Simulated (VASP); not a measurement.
```
AuCu3
1.0
    3.73887     0.00000     0.00000
    0.00000     3.73887     0.00000
    0.00000     0.00000     3.73887
Cu Au
3 1
Direct
  0.00000   0.50000   0.50000
  0.50000   0.00000   0.50000
  0.50000   0.50000   0.00000
  0.00000   0.00000   0.00000
```

Computed with r2SCAN meta-GGA, VASP's PBE PAW potentials (set 64) (plane waves; VASP). Settings: 520 eV cut-off, 9×9×9 Γ-centred mesh, tetrahedra with Blöchl corrections, potentials Cu Au.

Q: Give the energies of bands 11 to 24 at the high-symmetry points, in eV from the Fermi level.

A: 
| band | Γ | X | M | R |
|---|---|---|---|---|
| 11 | -2.47 | -3.54 | -3.53 | -3.12 |
| 12 | -2.47 | -2.80 | -3.36 | -3.12 |
| 13 | -1.87 | -2.68 | -3.36 | -1.84 |
| 14 | -1.82 | -2.68 | -2.66 | -1.84 |
| 15 | -1.82 | -2.49 | -2.64 | -1.84 |
| 16 | -1.70 | -2.49 | -2.64 | -1.79 |
| 17 | -1.70 | -2.48 | -2.50 | -1.79 |
| 18 | -1.70 | -2.42 | -2.50 | -1.78 |
| 19 | -1.54 | -2.21 | -2.38 | -1.78 |
| 20 | -1.54 | -2.11 | -2.33 | -1.78 |
| 21 | -1.54 | -1.70 | -0.61 | -1.17 |
| 22 | 1.29 | -1.54 | -0.61 | -1.11 |
| 23 | 1.29 | 6.00 | -0.53 | -1.11 |
| 24 | 1.29 | 6.00 | 0.30 | -1.11 |

It has no gap at this level: it comes out as a metal or semimetal.

The compound is Cu3Au in the L1_2 structure. It was relaxed first.
